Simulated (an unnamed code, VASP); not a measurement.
# Mo4N (N/Mo(100)): VASP beside the unnamed code

Wanted: the spread between two codes on one cell, functional and k mesh. The cell is taken from a series of runs on this material, whose earlier steps may have relaxed, scaled, displaced or heated it; both programs get it as it stands.

Calculated with the unnamed code; plane waves, with VASP 6.6.1 beside it; single point at PBE.

## 1. The starting structure

The cell holds 5 atoms: 4 Mo and 1 N. Its edges and angles: a = 3.150 Å, b = 3.150 Å, c = 23.239 Å, α = 90.0°, β = 90.0°, γ = 90.0°. Vacuum lies along c.

## 2. The unnamed code: relaxation, PBE

The unnamed code runs on its default PAW (the set named soft_2) files.

This run makes the geometry at which the two programs are then compared.

Contents of input.yaml:

```yaml
crystal:
  lattice:
    - [3.15, 0.0, 0.0]
    - [0.0, 3.15, 0.0]
    - [0.0, 0.0, 23.2388020955]
  atoms:
    - { symbol: Mo, position: [0.5, 0.5, 0.3872833016] }
    - { symbol: Mo, position: [0.0, 0.0, 0.4550578793] }
    - { symbol: Mo, position: [0.5, 0.5, 0.5257143542] }
    - { symbol: Mo, position: [0.0, 0.0, 0.5851780234] }
    - { symbol: "N", position: [0.5, 0.5, 0.6127166984] }
kpoints:
  mp_grid: { grid: [12, 12, 1] }
hamiltonian:
  xc: pbe
scf:
  occupations: { method: fermi_dirac, width: 0.1 }
  convergence: { dr2_threshold: 1.0e-08 }
efield:
  axis: 3
  dipole_correction: true
  ramp_position: 0.97
  ramp_width: 0.06
relax:
  f_tol: 0.02
  max_steps: 60
  constraints: [{ sites: [0, 1] }]
output:
  write_potential: true
  write_density: true
  volumetric_format: npy
```

Started as:

```console
> dft run input.yaml --threads 4 --pin off --max-ram 16384MiB --backend cpu --events-out ev --progress --plain --runs-dir out
```

Numbers of over 12 decimals in the logs are rounded to 6 here.

Log:

```text
Engine: dft, aarch64-unknown-linux-gnu
Pseudopotentials: kind: paw
Pseudopotential: Mo, paw, valence charge 14, recommended cutoff 420 eV (normal), Mo.paw
Pseudopotential: N, paw, valence charge 5, recommended cutoff 420 eV (normal), N.paw
Functional definition: PBE
  parameter kappa = 0.804
  parameter beta = 0.066725
  exchange = pbe_x(kappa = kappa, mu = beta*pi^2/3)
  correlation = pbe_c(beta = beta)
Crystal: 5 atoms, lattice volume = 230.587 Å³
Basis set: ecut = 420 eV, 4565 PW (Γ), exchange–correlation on 48×48×320 points (8 copies of the dense FFT grid, shifted against one another)
Bands: 37, of which v1, the nominal top of the filled ones, is band 31 counted from 1 (30 counted from 0)
Symmetry: 8 space group operations
Space group: P4mm (ITA 99), of the structure as read, at distance tolerance 6.1e-5 Å
k-points: 28 of 144
Non-local potential: Mo, projectors of the file, l = 0: 3, l = 1: 2, l = 2: 2, l = 3: 1
Non-local potential: N, projectors of the file, l = 0: 2, l = 1: 2, l = 2: 1
PAW form: soft (Blöchl's): semilocal exchange-correlation on the pseudo side does not see the compensation charge
PAW one-centre angular grid: Mo, 590 points (default); XC on 64 Gauss nodes
PAW one-centre angular grid: N, 110 points (default); XC on 64 Gauss nodes
Initial density: superposition of atomic densities (neutral atoms: chi_scale 0, normalization atom), corrected by the library's trained network
Initial wavefunctions: pseudopotential atomic-orbital guess
Functional: x = pbe(κ = 0.804, μ = 0.219515), c = pbe(β = 0.066725)
SCF iter   1: F=—  HF=-20204.957503 eV  |F-HF|=—  |Δ(HF+E_count)|=         —  Δρ=1.29e-2  dr2=5.73e0  ethr=1.77e-3  p=-0.062 e·Å  D=-4.86e-2 V/Å  ΔV_dip=1.13 eV  dr2_dipole=1.67e0  V_vac-E_F(+/−)=4.94/3.81 eV  ⟨swp⟩=8.3  Hψ=5347  notcnv=0
efield: sawtooth ramp at fractional position 0.9700 (set: `efield.ramp_position`, or a place that a band, a saddle search or an elastic batch's reference lends), width 0.0600; the density the first Hamiltonian is built on has a dipole p = -0.062 e·Å; the dipole correction subtracts the counter field D = -4.86e-2 V/Å, which shifts the + side's vacuum level by +1.13 eV against the − side's; the planar-averaged density in the ramp window peaks in size at 1.5e-5 e/Å³
preconditioner: auto → LDOS  [metal: Δε(μ)=0.015 eV  Ē_g=4.846 eV  σ=0.100 eV  W_gap=0.04  n_scr=44 (ndim 8)  ℏωp=13.2 eV  f_vac=0.628  D(μ)=4.48/eV (n_scr^D=12)  β→1.0]
SCF iter   2: F=—  HF=-20204.858185 eV  |F-HF|=—  |Δ(HF+E_count)|=   9.93e-2  Δρ=3.90e-3  dr2=2.39e-1  ethr=1.77e-3  p=-0.053 e·Å  D=-4.15e-2 V/Å  ΔV_dip=0.96 eV  dr2_dipole=4.20e-2  V_vac-E_F(+/−)=4.87/3.91 eV  ⟨swp⟩=2.0  Hψ=1347  notcnv=0
SCF iter   3: F=—  HF=-20204.852043 eV  |F-HF|=—  |Δ(HF+E_count)|=   6.14e-3  Δρ=8.35e-4  dr2=6.47e-3  ethr=3.92e-4  p=-0.053 e·Å  D=-4.13e-2 V/Å  ΔV_dip=0.96 eV  dr2_dipole=1.68e-3  V_vac-E_F(+/−)=4.89/3.93 eV  ⟨swp⟩=1.9  Hψ=1091  notcnv=0
SCF iter   4: F=—  HF=-20204.852573 eV  |F-HF|=—  |Δ(HF+E_count)|=   5.30e-4  Δρ=2.67e-4  dr2=5.95e-4  ethr=1.06e-5  p=-0.052 e·Å  D=-4.08e-2 V/Å  ΔV_dip=0.95 eV  dr2_dipole=1.23e-4  V_vac-E_F(+/−)=4.88/3.93 eV  ⟨swp⟩=2.0  Hψ=1346  notcnv=0
SCF iter   5: F=—  HF=-20204.852601 eV  |F-HF|=—  |Δ(HF+E_count)|=   2.85e-5  Δρ=6.90e-5  dr2=3.30e-5  ethr=9.76e-7  p=-0.052 e·Å  D=-4.07e-2 V/Å  ΔV_dip=0.95 eV  dr2_dipole=7.96e-6  V_vac-E_F(+/−)=4.88/3.93 eV  ⟨swp⟩=2.1  Hψ=1360  notcnv=0
SCF iter   6: F=—  HF=-20204.852634 eV  |F-HF|=—  |Δ(HF+E_count)|=   3.24e-5  Δρ=2.90e-5  dr2=5.26e-6  ethr=5.41e-8  p=-0.052 e·Å  D=-4.07e-2 V/Å  ΔV_dip=0.94 eV  dr2_dipole=2.61e-7  V_vac-E_F(+/−)=4.88/3.93 eV  ⟨swp⟩=2.7  Hψ=1857  notcnv=0
SCF iter   7: F=—  HF=-20204.852715 eV  |F-HF|=—  |Δ(HF+E_count)|=   8.08e-5  Δρ=7.14e-6  dr2=2.58e-7  ethr=8.62e-9  p=-0.052 e·Å  D=-4.06e-2 V/Å  ΔV_dip=0.94 eV  dr2_dipole=3.39e-10  V_vac-E_F(+/−)=4.88/3.93 eV  ⟨swp⟩=2.2  Hψ=1341  notcnv=0
SCF iter   8: F=—  HF=-20204.852715 eV  |F-HF|=—  |Δ(HF+E_count)|=   1.82e-7  Δρ=2.19e-6  dr2=2.83e-8  ethr=4.22e-10  p=-0.052 e·Å  D=-4.06e-2 V/Å  ΔV_dip=0.94 eV  dr2_dipole=5.98e-9  V_vac-E_F(+/−)=4.87/3.93 eV  ⟨swp⟩=2.8  Hψ=1868  notcnv=0
SCF iter   9: F=-20204.852715 eV  HF=-20204.852715 eV  |F-HF|=2.32e-9  |Δ(HF+E_count)|=   3.29e-8  Δρ=9.19e-7  dr2=5.83e-9  ethr=1.64e-11  p=-0.052 e·Å  D=-4.05e-2 V/Å  ΔV_dip=0.94 eV  dr2_dipole=1.22e-12  V_vac-E_F(+/−)=4.87/3.93 eV  ⟨swp⟩=10.5  Hψ=7884  notcnv=0
SCF 1 converged in 9 iterations: F = -20204.852715 eV  dr2 = 5.83e-9
  greatest PAW one-centre occupation: 0.998 electrons in one spin orbital (limit 2), on the Mo atom at site 2 (counted from 0), in its partial waves of l = 0
relax step   1: F+E_penalty+E_count = -20204.85271480 eV  Δ(F+E_penalty+E_count) = +0.000e0 eV  max|allowed force component| = 4.699e0 eV/Å  Δτ_max = 0.0000 Å  (9 SCF iters, accepted)
[...]
relax step   4: F+E_penalty+E_count = -20205.76851239 eV  Δ(F+E_penalty+E_count) = -9.363e-3 eV  max|allowed force component| = 2.684e-1 eV/Å  Δτ_max = 0.0327 Å  (8 SCF iters, accepted)
[...]
relax step   5: F+E_penalty+E_count = -20205.77128596 eV  Δ(F+E_penalty+E_count) = -2.774e-3 eV  max|allowed force component| = 2.474e-2 eV/Å  Δτ_max = 0.0211 Å  (8 SCF iters, accepted)
[...]
relax step   6: F+E_penalty+E_count = -20205.77133509 eV  Δ(F+E_penalty+E_count) = -4.913e-5 eV  max|allowed force component| = 3.562e-3 eV/Å  Δτ_max = 0.0047 Å  (6 SCF iters, accepted)
NSCF: frozen V_eff on 28 k-points
the band table was solved once a step of the walk had ended and its energy, with any forces and stress, was formed, with the checks that follow a solve (4604 applications of the Hamiltonian). They found nothing against the state; the energy, forces and stress were not computed again (output.eigenvalues in the input reference)
SCF converged after 6 iterations
Free energy (F): -20205.771335 eV
Harris-Foulkes:  -20205.771335 eV  (|F-HF|=6.50e-9)
Internal energy: -20205.606804 eV  (E = F + TS)
E sigma→0 (E₀):  -20205.689070 eV
Entropy (-TS):   -0.164531 eV (-32.906 meV/atom)
Fermi energy:    3.472219 eV
Dipole field:    D = 0.015207 V/Å  (p = 0.019379 e·Å, saw-weighted, corrected)
Work function:   Φ+ = 3.6279 eV   Φ− = 3.9813 eV
Levels:          The Fermi level and band energies are counted from a zero that moves with the ramp; work functions are not
--- Per-component energies (eV) ---
  E_band       = -1236.487333
  E_kinetic    = 1882.355158
  E_local      = -69687.071378  (includes V_loc(G=0)·N_el)
  E_nonlocal   = 618.400237
  E_hartree    = 33763.879878
  E_xc         = -787.758297
  E_vxc        = -983.889574  (∫ρ·V_xc dr)
  E_paw        = -12931.700854  (= ΣΔE_a)
  E_vpaw       = -594.023926  (= ΣTr[D̂ρ^β])
  E_aug_tail   = 0.000248  (compensation charges beyond the density's cutoff)
  E_efield     = 0.000147  (sawtooth field / dipole correction)
  E_vefield    = -0.011274  (∫n·V_field dr)
  E_ewald      = 26936.288057
  E_smearing   = -0.164531  (= −TS)
  E_closure    = -0.000000  (closes the sum)
  Σ components = -20205.771335   (vs F -20205.771335, Δ=0.00e0)
--- Forces (eV/Å), atoms counted from 1 ---
  atom   1  Mo    -0.00000000     0.00000000     1.16604329
  atom   2  Mo    -0.00000000     0.00000000    -1.15949797
  atom   3  Mo     0.00000000     0.00000000    -0.00073654
  atom   4  Mo    -0.00000000     0.00000000    -0.00225361
  atom   5  N      0.00000000     0.00000000    -0.00356206
  max |Σ_I F_I| component: 6.89e-6 eV/Å
--- Band table (eV; the first three rows and the last of 28) ---
  k-point 0: bands = [... 27 lower, 2.2016, 2.5413, 2.7668, 2.7668, 3.3822, 3.4348, 3.4357, 4.0055, ... 2 higher]
  k-point 1: bands = [... 27 lower, 2.1738, 2.4284, 2.7765, 2.9983, 3.3938, 3.4668, 3.6477, 4.0491, ... 2 higher]
  k-point 2: bands = [... 27 lower, 2.1180, 2.2521, 2.6945, 3.0093, 3.5246, 3.6770, 3.8442, 4.3100, ... 2 higher]
  k-point 27: bands = [... 27 lower, 2.3488, 2.3488, 4.2049, 4.9124, 5.0391, 5.0537, 5.5565, 5.5565, ... 2 higher]
--- Relaxed structure (6 steps of the walk, 6 accepted, 0 SCFs on fresh bases) ---
  F+E_penalty+E_count = -20205.77133509 eV   max|allowed force component| = 3.562e-3 eV/Å
  atoms:
    - { symbol: Mo, position: [0.500000, 0.500000, 0.387283] }
    - { symbol: Mo, position: [0.0, 0.0, 0.455058] }
    - { symbol: Mo, position: [0.500000, 0.500000, 0.522167] }
    - { symbol: Mo, position: [0, 0.0, 0.598703] }
    - { symbol: N, position: [0.500000, 0.500000, 0.609554] }
```

Wall time 32 s (4 threads of Arm Neoverse V1, shared host); peak memory 0.6 GiB.

## 3. VASP: single point, PBE

The same cell, functional, mesh and smearing now go to VASP, with its own data sets and cutoff.

Lines of VASP's logs that name or quote its potential files are left out.

Contents of INCAR:

```
SYSTEM = Mo4N
PREC = Accurate
ENCUT = 520
EDIFF = 1E-06
NELM = 120
ISMEAR = -1
SIGMA = 0.1
LREAL = .FALSE.
ALGO = Normal
GGA = PE
NBANDS = 37
LASPH = .TRUE.
LORBIT = 11
LWAVE = .FALSE.
LCHARG = .FALSE.
ISIF = 2
LDIPOL = .TRUE.
IDIPOL = 3
DIPOL = 0.5 0.5 0.514
LVHAR = .TRUE.
GGA_COMPAT = .FALSE.
NELMDL = -8
KPAR = 4
```

Contents of POSCAR:

```
Mo4N
1.0
    3.1500000000      0.0000000000      0.0000000000
    0.0000000000      3.1500000000      0.0000000000
    0.0000000000      0.0000000000     23.2388020955
Mo N
4 1
Direct
    0.5000000000      0.5000000000      0.3872833016
    0.0000000000      0.0000000000      0.4550578793
    0.5000000000      0.5000000000      0.5257143613
    0.0000000000      0.0000000000      0.5851780115
    0.5000000000      0.5000000000      0.6127166943
```

Contents of KPOINTS:

```
Automatic mesh
0
Gamma
12 12 1
0 0 0
```

PAW data sets: Mo_sv and N (PBE family, release 64).

Started as:

```console
> mpirun -np 4 vasp_std
```

Log:

```text
[banner, memory and clock lines left out]
running    4 mpi-ranks, on    1 nodes
 distrk:  each k-point on    1 cores,    4 groups
 distr:  one band on    1 cores,    1 groups

 POSCAR found type information on POSCAR MoN
 POSCAR found :  2 types and       5 ions
 LDA part: xc-table for (Slater+PW92), standard interpolation
 POSCAR, INCAR and KPOINTS ok, starting setup
 FFT: planning ... GRIDC
 FFT: planning ... GRID_SOFT
 FFT: planning ... GRID
 WAVECAR not read
 entering main loop
       N       E                     dE             d eps       ncg     rms          rms(c)
DAV:   1     0.613350072140E+03    0.61335E+03   -0.37605E+04  2728   0.144E+03
DAV:   2    -0.257302255757E+02   -0.63908E+03   -0.62612E+03  2472   0.425E+02
DAV:   3    -0.539523533271E+02   -0.28222E+02   -0.27067E+02  2685   0.779E+01
DAV:   4    -0.550099532654E+02   -0.10576E+01   -0.10162E+01  2744   0.119E+01
DAV:   5    -0.550449276649E+02   -0.34974E-01   -0.34609E-01  2662   0.184E+00
DAV:   6    -0.550466254891E+02   -0.16978E-02   -0.16925E-02  2840   0.308E-01
DAV:   7    -0.550466776739E+02   -0.52185E-04   -0.52090E-04  2371   0.453E-02
DAV:   8    -0.550466804247E+02   -0.27509E-05   -0.27482E-05  2280   0.805E-03    0.333E+01
DAV:   9    -0.614027610415E+02   -0.63561E+01   -0.12081E+02  2782   0.446E+01    0.247E+01
DAV:  10    -0.928816954274E+02   -0.31479E+02   -0.54537E+02  3028   0.687E+01    0.441E+01
DAV:  11    -0.606841205968E+02    0.32198E+02   -0.16260E+02  2530   0.396E+01    0.211E+01
DAV:  12    -0.498376332038E+02    0.10846E+02   -0.73936E+01  2995   0.256E+01    0.749E+00
DAV:  13    -0.491378115380E+02    0.69982E+00   -0.82979E+00  2607   0.117E+01    0.430E+00
DAV:  14    -0.491736434824E+02   -0.35832E-01   -0.60033E-01  2649   0.286E+00    0.426E+00
[...]
DAV:  26    -0.489051751712E+02   -0.22560E-03   -0.75167E-05  2512   0.401E-02    0.180E-02
DAV:  27    -0.489052595552E+02   -0.84384E-04   -0.16343E-05  2176   0.178E-02    0.200E-02
DAV:  28    -0.489053433213E+02   -0.83766E-04   -0.25390E-05  2306   0.242E-02    0.752E-03
DAV:  29    -0.489053888065E+02   -0.45485E-04   -0.70604E-06  2032   0.128E-02    0.864E-03
DAV:  30    -0.489054084530E+02   -0.19647E-04   -0.11451E-06  1503   0.424E-03    0.731E-03
DAV:  31    -0.489054162338E+02   -0.77808E-05   -0.21312E-06  1731   0.510E-03    0.210E-03
DAV:  32    -0.489054184367E+02   -0.22028E-05   -0.54037E-07  1278   0.343E-03    0.187E-03
DAV:  33    -0.489054192247E+02   -0.78802E-06   -0.20323E-07  1241   0.174E-03
   1 F= -.48905419E+02 E0= -.48818749E+02  d E =-.173341E+00
```

OUTCAR, selected parts (step 3):

```text
ion  position               nearest neighbor table
   1  0.500  0.500  0.387-   2 2.73   2 2.73   2 2.73   2 2.73   3 3.22
   2  0.000  0.000  0.455-   1 2.73   1 2.73   1 2.73   1 2.73   3 2.77   3 2.77   3 2.77   3 2.77
                             4 3.02
   3  0.500  0.500  0.526-   5 2.02   4 2.62   4 2.62   4 2.62   4 2.62   2 2.77   2 2.77   2 2.77
                             2 2.77   1 3.22
   4  0.000  0.000  0.585-   5 2.32   5 2.32   5 2.32   5 2.32   3 2.62   3 2.62   3 2.62   3 2.62
                             2 3.02
   5  0.500  0.500  0.613-   3 2.02   4 2.32   4 2.32   4 2.32   4 2.32

  LATTYP: Found a simple tetragonal cell.
 ALAT       =     3.1500000000
 C/A-ratio  =     7.3773974906

 Subroutine GETGRP returns: Found  8 space group operations
 (whereof  8 operations were pure point group operations)

The static configuration has the point symmetry C_4v.

 Found     28 irreducible k-points:

   k-points           NKPTS =     28   k-points in BZ     NKDIM =     28   number of bands    NBANDS=     37

   dimension x,y,z NGX =    24 NGY =   24 NGZ =  180
   dimension x,y,z NGXF=    48 NGYF=   48 NGZF=  360

   ENCUT  =  520.0 eV  38.22 Ry    6.18 a.u.   5.86  5.86 43.21*2*pi/ulx,y,z

   NELECT =      61.0000    total number of electrons

 k-points in reciprocal lattice and weights: Automatic mesh
   0.00000000  0.00000000  0.00000000       0.007
   0.08333333  0.00000000  0.00000000       0.028
   0.16666667  0.00000000  0.00000000       0.028
   0.25000000  0.00000000  0.00000000       0.028
   0.33333333  0.00000000  0.00000000       0.028
   0.41666667  0.00000000  0.00000000       0.028
   0.50000000  0.00000000  0.00000000       0.014
   0.08333333  0.08333333  0.00000000       0.028
   0.16666667  0.08333333  0.00000000       0.056
[...]
0.50000000  0.41666667  0.00000000       0.028
   0.50000000  0.50000000  0.00000000       0.007

 dipolmoment           0.000000      0.000000      0.052327 electrons x Angstroem

 average (electrostatic) potential at core
       1 -80.9344       2 -81.0389       3 -81.3139       4 -81.9380       5 -68.8586

 E-fermi :   0.5903

 k-point     1 :       0.0000    0.0000    0.0000
  band No.  band energies     occupation
    ...
     29      -0.6455      1.99999
     30      -0.0657      1.99717
     31      -0.0657      1.99717
     32       0.5060      1.39830
     33       0.6904      0.53756
     34       1.0208      0.02665
     35       1.3528      0.00098
     36       1.6633      0.00004
     37       1.6633      0.00004

 k-point     2 :       0.0833    0.0000    0.0000
  band No.  band energies     occupation
    ...
     29      -0.5295      1.99997
     30      -0.1300      1.99851
     31      -0.0368      1.99623
     32       0.5646      1.12803
     33       0.6360      0.77562
     34       1.0224      0.02623
     35       1.4068      0.00057
     36       1.6117      0.00007
     37       1.7371      0.00002

 k-point     3 :       0.1667    0.0000    0.0000
  band No.  band energies     occupation
    ...
     28      -0.5159      1.99997
     29      -0.3029      1.99974
     30      -0.0899      1.99778
     31       0.0391      1.99196
     32       0.4596      1.57404
     33       0.7894      0.24033
     34       1.0094      0.02983
     35       1.6210      0.00007
     36       1.8236      0.00001
     37       1.9030      0.00000

  Total       -6.4380631     -6.4380631      3.6294997      0.0000000      0.0000000      0.0000000
  in kB      -44.7333033    -44.7333033     25.2186885      0.0000000      0.0000000      0.0000000
  external PRESSURE =     -21.4159727 kB  Pullay stress =       0.0000000 kB

  energy-cutoff  :      520.00
  volume of cell :      230.59
      direct lattice vectors                 reciprocal lattice vectors
     3.150000000  0.000000000  0.000000000     0.317460317  0.000000000  0.000000000
     0.000000000  3.150000000  0.000000000     0.000000000  0.317460317  0.000000000
     0.000000000  0.000000000 23.238802095     0.000000000  0.000000000  0.043031478

 POSITION                                       TOTAL-FORCE (eV/Angst)
 -----------------------------------------------------------------------------------
      1.57500      1.57500      9.00000         0.000000     -0.000000      1.370465
      0.00000      0.00000     10.57500        -0.000000      0.000000     -1.434979
      1.57500      1.57500     12.21697         0.000000     -0.000000     -4.261619
      0.00000      0.00000     13.59884         0.000000     -0.000000      4.741825
      1.57500      1.57500     14.23880         0.000000     -0.000000     -0.415692
 -----------------------------------------------------------------------------------
    total drift:                                0.000000     -0.000000      0.000147

  FREE ENERGIE OF THE ION-ELECTRON SYSTEM (eV)
  ---------------------------------------------------
  free  energy   TOTEN  =       -48.9054192247 eV

  energy  without entropy=      -48.7320782435  energy(sigma->0) =      -48.81874873

 vacuum level on the upper side and lower side of the slab         5.475         4.522

 total charge
# of ion       s       p       d       tot
------------------------------------------
    1        2.343   6.071   3.888  12.302
    2        2.373   6.190   3.896  12.459
    3        2.388   6.244   4.060  12.693
    4        2.311   6.166   3.899  12.377
    5        1.274   2.318   0.000   3.592
--------------------------------------------------
tot         10.690  26.989  15.744  53.423

[... 3 further parts left out ...]
```

This run has no spin polarisation, so a moment on Mo, if there is one, isn't seen. Its electron count is odd, so without a moment it is a metal by construction.

## 4. Differences

Known differences besides the potentials themselves: the cutoff is 420 eV in the unnamed code and 520 eV in VASP. Total energies have different zeros and are not compared.

Forces (eV/Å; atoms numbered as in POSCAR):

```
atom       unnamed x, y, z          VASP x, y, z
 Mo1   0.000, 0.000, 1.395   0.000, 0.000, 1.370
 Mo2  0.000, 0.000, -1.426  0.000, 0.000, -1.435
 Mo3  0.000, 0.000, -4.215  0.000, 0.000, -4.262
 Mo4   0.000, 0.000, 4.699   0.000, 0.000, 4.742
  N5  0.000, 0.000, -0.453  0.000, 0.000, -0.416
```

The forces differ by 20 meV/Å r.m.s., which is 1.2 % of the r.m.s. force of 1.73 eV/Å (both taken over all components).

(Continued in part 2 of 2.)

[Lines on the potential files, build, host, timing and source positions are cut from VASP's logs without a mark.]

[Logs are printed without paths, hosts, clocks, repeated set-up lines and the standing remarks that a program may print on its own settings, such as how far it seeks lower states.]

[Hosts, paths, dates, database ids (printed as entryN), source tags and the programs' standing remarks are cut or masked in the printed files.]
